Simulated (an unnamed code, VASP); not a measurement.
# TaS2 (zigzag TaS2 ribbon N=3 bare edges) in two plane-wave programs

Aim: how closely do two programs agree when they are given the same cell, functional and k mesh? Of the first pair: The structure shown is the start of the unnamed-code relaxation below; VASP solves that cell, so the two are compared at the walk's first step.

Program: the unnamed code. Level of theory: plane waves, with VASP 6.6.1 beside it; PBE. Results are calculated unless marked as measured.

## 1. Starting point

The cell holds 9 atoms: 3 Ta and 6 S. Its edges and angles: a = 13.749 Å, b = 10.140 Å, c = 3.340 Å, α = 90.0°, β = 90.0°, γ = 90.0°. Vacuum lies along a and b. The structure's axis is c.

## 2. The unnamed code: relaxation, PBE

The unnamed code runs on its default PAW (the set named soft_2) files.

The two programs are compared at the cell with which this relaxation starts, whose forces are those of its first step.

Input file input.yaml:

```yaml
crystal:
  lattice:
    - [13.749, 0.0, 0.0]
    - [0.0, 10.14, 0.0]
    - [0.0, 0.0, 3.34]
  atoms:
    - { symbol: Ta, position: [0.254563968, 0.5, 0.0], spin: 0.6 }
    - { symbol: S, position: [0.535071627, 0.654832347, 0.0] }
    - { symbol: S, position: [0.535071627, 0.345167653, 0.0] }
    - { symbol: Ta, position: [0.675325456, 0.5, 0.0], spin: 0.6 }
    - { symbol: S, position: [0.324690883, 0.654832347, 0.5] }
    - { symbol: S, position: [0.324690883, 0.345167653, 0.5] }
    - { symbol: Ta, position: [0.464944712, 0.5, 0.5] }
    - { symbol: S, position: [0.745452371, 0.654832347, 0.5] }
    - { symbol: S, position: [0.745452371, 0.345167653, 0.5] }
magnetization:
  spin_polarized: true
kpoints:
  mp_grid: { grid: [1, 1, 24] }
scf:
  occupations: { method: fermi_dirac, width: 0.05 }
hamiltonian:
  xc: pbe
relax:
  cell: { fix: [a, b, alpha, beta, gamma] }
  max_steps: 60
```

Command:

```
> dft run input.yaml --threads 8 --pin off --max-ram 16384MiB --backend cpu --events-out ev --progress --plain --runs-dir out
```

Numbers of over 12 decimals in the logs are rounded to 6 here.

The log of the run:

```text
Engine: dft, x86_64-unknown-linux-gnu
Pseudopotentials: kind: paw
Pseudopotential: Ta, paw, valence charge 13, recommended cutoff 420 eV (normal), Ta.paw
Pseudopotential: S, paw, valence charge 6, recommended cutoff 420 eV (normal), S.paw
Functional definition: PBE
  parameter kappa = 0.804
  parameter beta = 0.066725
  exchange = pbe_x(kappa = kappa, mu = beta*pi^2/3)
  correlation = pbe_c(beta = beta)
Crystal: 9 atoms, lattice volume = 465.646 Å³
Basis set: ecut = 420 eV, 9111 PW (Γ), exchange–correlation on 192×144×48 points (8 copies of the dense FFT grid, shifted against one another)
Bands: 48, of which v1, the nominal top of the filled ones, is band 38 counted from 1 (37 counted from 0)
Symmetry: 4 space group operations
Space group: Pmm2 (ITA 25), of the structure as read, at distance tolerance 7.8e-5 Å
Magnetic group: BNS 25.57 (UNI 155), of the structure as read, at distance tolerance 7.8e-5 Å
k-points: 13 of 24
Non-local potential: Ta, projectors of the file, l = 0: 3, l = 1: 2, l = 2: 2, l = 3: 1
Non-local potential: S, projectors of the file, l = 0: 2, l = 1: 2, l = 2: 2
PAW form: soft (Blöchl's): semilocal exchange-correlation on the pseudo side does not see the compensation charge
PAW one-centre angular grid: Ta, 590 points (default); XC on 64 Gauss nodes
PAW one-centre angular grid: S, 110 points (default); XC on 64 Gauss nodes
Initial density: superposition of atomic densities (neutral atoms: chi_scale 0, normalization atom)
Starting moments: Σ|m| = 1.2 μB on 2 of 9 sites
Initial wavefunctions: pseudopotential atomic-orbital guess
Functional: x = pbe(κ = 0.804, μ = 0.219515), c = pbe(β = 0.066725)
SCF iter   1: F=—  HF=-35218.202097 eV  |F-HF|=—  |Δ(HF+E_count)|=         —  Δρ=1.91e-2 (↑1.91e-2 ↓1.75e-2)  dr2=2.19e1  dr2_m=3.38e-2  M=0.763 μB ∫|m|=0.900 μB  β_m=0.30  ethr=3.10e-3  ⟨swp⟩=8.8  Hψ=5885  notcnv=0
Mixer restart at iter 1: flushing history
preconditioner: auto → LDOS  [metal: Δε(μ)=0.004 eV  Ē_g=8.171 eV  σ=0.050 eV  W_gap=0.02  n_scr=56 (ndim 8)  ℏωp=12.3 eV  f_vac=0.511  D(μ)=5.72/eV (n_scr^D=22)]
spin=Collinear: LDOS preconditioning applied to the charge; magnetization (m = ρ↑ − ρ↓) channel mixes plain (no charge-response kernel on spin).
SCF iter   2: F=—  HF=-35215.397828 eV  |F-HF|=—  |Δ(HF+E_count)|=    2.80e0  Δρ=1.17e-2 (↑1.17e-2 ↓1.11e-2)  dr2=7.61e0  dr2_m=1.69e-2  M=0.738 μB ∫|m|=0.881 μB  β_m=0.47  ethr=3.10e-3  ⟨swp⟩=3.0  Hψ=2385  notcnv=0  defer=95
SCF iter   3: F=—  HF=-35214.642472 eV  |F-HF|=—  |Δ(HF+E_count)|=   7.55e-1  Δρ=7.52e-3 (↑7.13e-3 ↓7.52e-3)  dr2=4.83e0  dr2_m=6.55e-3  M=0.594 μB ∫|m|=0.712 μB  β_m=0.50  ethr=3.10e-3  ⟨swp⟩=3.3  Hψ=2100  notcnv=0  defer=95
SCF iter   4: F=—  HF=-35214.520917 eV  |F-HF|=—  |Δ(HF+E_count)|=   1.22e-1  Δρ=3.57e-3 (↑3.57e-3 ↓3.48e-3)  dr2=6.34e-1  dr2_m=5.31e-3  M=0.612 μB ∫|m|=0.729 μB  β_m=0.72  ethr=3.10e-3  ⟨swp⟩=3.1  Hψ=1623  notcnv=0  defer=52
SCF iter   5: F=—  HF=-35214.549761 eV  |F-HF|=—  |Δ(HF+E_count)|=   2.88e-2  Δρ=1.55e-3 (↑1.55e-3 ↓1.46e-3)  dr2=1.30e-1  dr2_m=2.93e-3  M=0.646 μB ∫|m|=0.752 μB  β_m=0.68  ethr=8.45e-4  ⟨swp⟩=2.5  Hψ=1494  notcnv=0  defer=52
SCF iter   6: F=—  HF=-35214.554473 eV  |F-HF|=—  |Δ(HF+E_count)|=         —  Δρ=1.23e-3 (↑1.09e-3 ↓1.23e-3)  dr2=3.45e-2  dr2_m=4.67e-3  M=0.696 μB ∫|m|=0.813 μB  β_m=0.68  ethr=1.73e-4  ⟨swp⟩=2.5  Hψ=1612  notcnv=0  defer=52
SCF iter   7: F=—  HF=-35214.590370 eV  |F-HF|=—  |Δ(HF+E_count)|=         —  Δρ=2.73e-3 (↑2.16e-3 ↓2.73e-3)  dr2=1.97e-2  dr2_m=2.52e-2  M=1.062 μB ∫|m|=1.188 μB  β_m=0.68  ethr=4.60e-5  ⟨swp⟩=1.8  Hψ=1577  notcnv=0  defer=52
SCF iter   8: F=—  HF=-35214.590755 eV  |F-HF|=—  |Δ(HF+E_count)|=   3.85e-4  Δρ=1.83e-3 (↑9.82e-4 ↓1.83e-3)  dr2=3.20e-2  dr2_m=7.99e-3  M=1.135 μB ∫|m|=1.318 μB  β_m=0.84  ethr=2.62e-5  ⟨swp⟩=2.1  Hψ=1916  notcnv=0  defer=51
SCF iter   9: F=—  HF=-35214.592503 eV  |F-HF|=—  |Δ(HF+E_count)|=   1.75e-3  Δρ=7.07e-4 (↑7.07e-4 ↓6.55e-4)  dr2=4.56e-2  dr2_m=2.77e-4  M=1.209 μB ∫|m|=1.513 μB  β_m=0.92  ethr=2.62e-5  ⟨swp⟩=2.1  Hψ=2086  notcnv=0  defer=50
[...]
Crystal: 9 atoms, lattice volume = 460.464 Å³
[...]
preconditioner: auto → LDOS  [metal: Δε(μ)=0.058 eV  Ē_g=7.699 eV  σ=0.050 eV  W_gap=0.26  n_scr=30 (ndim 8)  ℏωp=12.4 eV  f_vac=0.538  D(μ)=4.36/eV (n_scr^D=16)]
spin=Collinear: LDOS preconditioning applied to the charge; magnetization (m = ρ↑ − ρ↓) channel mixes plain (no charge-response kernel on spin).
[...]
SCF iter   7: F=-35215.432765 eV  HF=-35215.432765 eV  |F-HF|=2.98e-9  |Δ(HF+E_count)|=   6.94e-9  Δρ=5.49e-7 (↑3.68e-7 ↓5.49e-7)  dr2=4.64e-9  dr2_m=6.55e-10  M=1.085 μB ∫|m|=1.353 μB  ethr=1.05e-11  ⟨swp⟩=1.0  Hψ=3477  notcnv=0
SCF 12 converged in 7 iterations: F = -35215.432765 eV  dr2 = 4.64e-9
relax step  12: F+E_penalty+E_count = -35215.43276454 eV  Δ(F+E_penalty+E_count) = -3.127e-4 eV  max|allowed force component| = 6.008e-3 eV/Å  Δτ_max = 0.0058 Å  P = -0.002 GPa  Ω = 460.464 Å³  energy of the carried Pulay correction = +2.829e-4 eV  fix = [a, b, alpha, beta, gamma]  reactions: a -0.056, b +0.045 GPa  (7 SCF iters, dr2 threshold 2.39e-7 eV, accepted)
Initial wavefunctions: pseudopotential atomic-orbital guess (no wavefunctions were taken with the density)
iter 1 solved again at ethr=6.60e-7 eV; its pass at ethr=3.10e-3 eV (dr2=4.95e-4 eV) is discarded
SCF iter   1: F=—  HF=-35215.432404 eV  |F-HF|=—  |Δ(HF+E_count)|=         —  Δρ=4.57e-6 (↑4.57e-6 ↓4.52e-6)  dr2=5.08e-8  dr2_m=1.37e-9  M=1.085 μB ∫|m|=1.353 μB  β_m=0.65  ethr=6.60e-7  ⟨swp⟩=3.9  Hψ=9597  notcnv=0
eigensolver tolerance schedule: the retry pair's looser diagonalisation over-reported the residual by 9748.64 of it (diagonalisation noise at an unbounded share of the residual, at the tolerance the schedule requests for it); recorded, not acted on — ethr = c·dr2/N_el stays at c = 1.0e-1
preconditioner: auto → LDOS  [metal: Δε(μ)=0.059 eV  Ē_g=7.699 eV  σ=0.050 eV  W_gap=0.27  n_scr=30 (ndim 8)  ℏωp=12.4 eV  f_vac=0.538  D(μ)=4.37/eV (n_scr^D=16)]
spin=Collinear: LDOS preconditioning applied to the charge; magnetization (m = ρ↑ − ρ↓) channel mixes plain (no charge-response kernel on spin).
SCF iter   2: F=—  HF=-35215.432502 eV  |F-HF|=—  |Δ(HF+E_count)|=   9.85e-5  Δρ=1.67e-6 (↑1.67e-6 ↓1.66e-6)  dr2=1.03e-8  dr2_m=1.31e-9  M=1.085 μB ∫|m|=1.353 μB  β_m=0.57  ethr=6.77e-11  ⟨swp⟩=3.6  Hψ=3449  notcnv=0
SCF iter   3: F=—  HF=-35215.432502 eV  |F-HF|=—  |Δ(HF+E_count)|=   8.67e-9  Δρ=8.38e-7 (↑8.38e-7 ↓8.20e-7)  dr2=1.33e-9  dr2_m=9.66e-10  M=1.085 μB ∫|m|=1.353 μB  β_m=0.71  ethr=1.37e-11  ⟨swp⟩=2.1  Hψ=1801  notcnv=0
SCF iter   4: F=—  HF=-35215.432502 eV  |F-HF|=—  |Δ(HF+E_count)|=   3.55e-9  Δρ=4.13e-7 (↑4.13e-7 ↓3.85e-7)  dr2=1.56e-10  dr2_m=6.47e-10  M=1.085 μB ∫|m|=1.354 μB  β_m=0.85  ethr=1.77e-12  ⟨swp⟩=2.0  Hψ=2203  notcnv=0
SCF iter   5: F=—  HF=-35215.432502 eV  |F-HF|=—  |Δ(HF+E_count)|=  4.73e-10  Δρ=2.51e-7 (↑2.51e-7 ↓1.84e-7)  dr2=3.86e-10  dr2_m=1.86e-10  M=1.085 μB ∫|m|=1.354 μB  β_m=0.93  ethr=1.00e-12  ⟨swp⟩=2.0  Hψ=2185  notcnv=0
SCF iter   6: F=—  HF=-35215.432502 eV  |F-HF|=—  |Δ(HF+E_count)|=   1.33e-9  Δρ=1.65e-7 (↑1.65e-7 ↓1.28e-7)  dr2=1.33e-10  dr2_m=7.87e-11  M=1.085 μB ∫|m|=1.354 μB  β_m=0.96  ethr=1.00e-12  ⟨swp⟩=2.6  Hψ=2249  notcnv=0
SCF iter   7: F=—  HF=-35215.432502 eV  |F-HF|=—  |Δ(HF+E_count)|=  9.46e-10  Δρ=9.69e-8 (↑9.69e-8 ↓6.21e-8)  dr2=2.78e-10  dr2_m=9.53e-12  M=1.084 μB ∫|m|=1.354 μB  β_m=0.84  ethr=1.00e-12  ⟨swp⟩=6.0  Hψ=5533  notcnv=0
SCF iter   8: F=-35215.432502 eV  HF=-35215.432502 eV  |F-HF|=2.18e-11  |Δ(HF+E_count)|=  7.28e-12  Δρ=4.98e-8 (↑4.98e-8 ↓3.20e-8)  dr2=4.32e-11  dr2_m=4.56e-12  M=1.084 μB ∫|m|=1.354 μB  ethr=1.00e-12  ⟨swp⟩=3.2  Hψ=4811  notcnv=0
SCF 13 converged in 8 iterations: F = -35215.432502 eV  dr2 = 4.32e-11
relax step  13: F+E_penalty+E_count = -35215.43250230 eV  Δ(F+E_penalty+E_count) = +2.622e-4 eV  max|allowed force component| = 6.005e-3 eV/Å  Δτ_max = 0.0000 Å  P = -0.003 GPa  Ω = 460.464 Å³  fix = [a, b, alpha, beta, gamma]  reactions: a -0.056, b +0.045 GPa  stress off target by 2.56e-3 GPa on what of the cell is left free  SCF on the basis re-selected at this cell (its energy is not comparable with the rows above)  (8 SCF iters)
basis re-selected at this cell: Δ(F+E_penalty+E_count) = +2.622e-4 eV, ΔP = -0.000 GPa vs the last step (what re-selecting the basis moved, of the pressure what is left beyond the Pulay correction that the steps carried, after the strain that the cell walked since its last selection, with what the two solves' SCF thresholds leave and, on support functions, any second-order correction that the steps lacked; it is no m [...]
SCF converged after 8 iterations
Magnetization: 1.0845 μB (38.0422 up, 36.9578 down)
Absolute magnetization: 1.3530 μB (∫|ρ↑−ρ↓|, with the PAW one-centre terms)
Spin contamination: 0.1259 ħ² per cell (⟨S²⟩ above its minimum at these occupations)
Per-site moments (μB) at R_I (Å): [(-0.050184, 0.998479), (0.021098, 1.015987), (0.021098, 1.015987), (0.021527, 1.005784), (-9.862455106212276e-5, 0.998479), (-9.862455106194871e-5, 0.998479), (0.025822, 1.029756), (0.338645, 1.005784), (0.338645, 1.005784)]
Free energy (F): -35215.432502 eV
Harris-Foulkes:  -35215.432502 eV  (|F-HF|=2.18e-11)
Internal energy: -35215.397567 eV  (E = F + TS)
E sigma→0 (E₀):  -35215.415035 eV
Entropy (-TS):   -0.034935 eV (-3.882 meV/atom)
Fermi energy:    0.639870 eV
--- Per-component energies (eV) ---
  E_band       = -1261.395192
  E_kinetic    = 1734.292261
  E_local      = -17050.281429  (includes V_loc(G=0)·N_el)
  E_nonlocal   = 214.440526
  E_hartree    = 7670.794670
  E_xc         = -1235.338854
  E_vxc        = -1132.781481  (∫ρ·V_xc dr)
  E_paw        = -28791.452448  (= ΣΔE_a)
  E_vpaw       = -368.654669  (= ΣTr[D̂ρ^β])
  E_aug_tail   = 0.000454  (compensation charges beyond the density's cutoff)
  E_ewald      = 2242.147253
  E_smearing   = -0.034935  (= −TS)
  E_closure    = 0.000000  (closes the sum)
  Σ components = -35215.432502   (vs F -35215.432502, Δ=0.00e0)
--- Forces (eV/Å), atoms counted from 1 ---
  atom   1  Ta    -0.00340201     0.00000000     0.00000000
  atom   2  S     -0.00117108    -0.00078805     0.00000000
  atom   3  S     -0.00117108     0.00078805     0.00000000
  atom   4  Ta    -0.00002190     0.00000000     0.00000000
  atom   5  S     -0.00090222     0.00196814     0.00000000
  atom   6  S     -0.00090222    -0.00196814     0.00000000
  atom   7  Ta     0.00600559     0.00000000     0.00000000
  atom   8  S      0.00078355    -0.00131868     0.00000000
  atom   9  S      0.00078355     0.00131868     0.00000000
  max |Σ_I F_I| component: 2.17e-6 eV/Å
--- Stress (GPa, compression-positive) ---
       -0.055803       0.000000       0.000000
        0.000000       0.045403       0.000000
        0.000000       0.000000       0.002564
  P = ⅓ Tr σ = -0.0026 GPa (-0.026 kbar)
--- Relaxed structure (12 steps of the walk, 10 accepted, 1 SCFs on fresh bases) ---
  F+E_penalty+E_count = -35215.43250230 eV   max|allowed force component| = 6.005e-3 eV/Å   (the final SCF, on the basis selected at the relaxed cell)
  cell:  # Å, volume = 460.4642 Å³
    - [13.749, 0.0, 0.0]
    - [0.0, 10.14, 0.0]
    - [0.0, 0.0, 3.302834]
  atoms:
    - { symbol: Ta, position: [0.280499, 0.5, 0.0] }
    - { symbol: S, position: [0.531842, 0.657389, 0.0] }
    - { symbol: S, position: [0.531842, 0.342611, 0.0] }
    - { symbol: Ta, position: [0.668288, 0.5, 0.0] }
    - { symbol: S, position: [0.315311, 0.668024, 0.500000] }
    - { symbol: S, position: [0.315311, 0.331976, 0.500000] }
    - { symbol: Ta, position: [0.460662, 0.5, 0.500000] }
    - { symbol: S, position: [0.750755, 0.637090, 0.500000] }
    - { symbol: S, position: [0.750755, 0.362910, 0.500000] }
```

It took 2.8 min on 8 threads of AMD EPYC 7R43 (Zen 3), shared host; peak memory 1.4 GiB.

Reading the cycles: dr2 is the Hartree energy of the density residual (eV), the measure of convergence; HF is the Harris–Foulkes estimate of the energy, which meets the free energy F at convergence.

(Continued in part 2 of 2.)

[Lines on the potential files, build, host, timing and source positions are cut from VASP's logs without a mark.]

[Logs are printed without paths, hosts, clocks, repeated set-up lines and the standing remarks that a program may print on its own settings, such as how far it seeks lower states.]

[Hosts, paths, dates, database ids (printed as entryN), source tags and the programs' standing remarks are cut or masked in the printed files.]

[VASP runs that did not converge can be left out without a line of their own.]
